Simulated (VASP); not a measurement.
Set up this calculation in VASP 6.6.1, as the native input.

* Task: relaxation of cell and atoms
* Functional: PBE
* Potentials or basis: VASP PAW PBE potentials, release 64 (Pb_d, Sc_sv)
* Cutoff: 600 eV
* k mesh: 5 × 5 × 5, shifted
* Occupations: gaussian, width 0.0649 eV
* Spin: no spin polarisation
* Dipole correction: no
* Further INCAR settings: ALGO = Normal; EDIFF = 1e-07; IBRION = 2; EDIFFG = -0.01; NSW = 80; ISIF = 3

The structure of ScPb lies in POSCAR:

```
ScPb
1.0
    3.5268424000      0.0137927700      0.0197346100
    0.0137927700      3.8296447200      0.0434510800
    0.0197346100      0.0434510800      3.6259914900
Pb Sc
1 1
Direct
    0.0725350000      0.8983830000      0.0418890000
    0.5024890000      0.4326470000      0.5112830000
```

The cell was built by a generator and needn't be a form met in nature.

The input as run:

INCAR

```
SYSTEM = ScPb
  ALGO = Normal
  EDIFF = 1E-7
  EDIFFG = -0.01
  ENCUT = 600
  GGA = PE
  IBRION = 2
  ISIF = 3
  ISMEAR = 0
  LASPH = .True.
  LCHARG = .False.
  LREAL = .False.
  LWAVE = .False.
  NELM = 100
  NSW = 80
  PREC = Accurate
  SIGMA = 0.0649
```

KPOINTS

```
Automatic mesh
0
Gamma
  5 5 5
  0.5 0 0
```

Potentials or basis: VASP PAW PBE potentials, release 64 (Pb_d, Sc_sv).

Run with:

```bash
$ cat potpaw_PBE.64/Pb_d/POTCAR potpaw_PBE.64/Sc_sv/POTCAR > POTCAR
$ mpirun -np 1 vasp_std > vasp.out
```

Results of the run:

| Item | Value |
| --- | --- |
| Relaxed volume | 25.49 Å³/atom |
| Relaxed cell | a = 3.474 Å, b = 4.108 Å, c = 3.728 Å, α = 99.11°, β = 78.92°, γ = 100.03° |
| Space group after relaxing (to 0.05 Å) | P-1 (No. 2) |
| Energy gained by relaxing | 137.1 meV/atom |
| Ionic steps | 44 |
| Pressure after relaxing | 0.0 GPa |
| Band gap on the k mesh | none (metal or under the smearing width) |

It took 14 min on 1 thread of AMD EPYC 9R45 (Zen 5), on a shared host, peak memory 0.19 GiB.
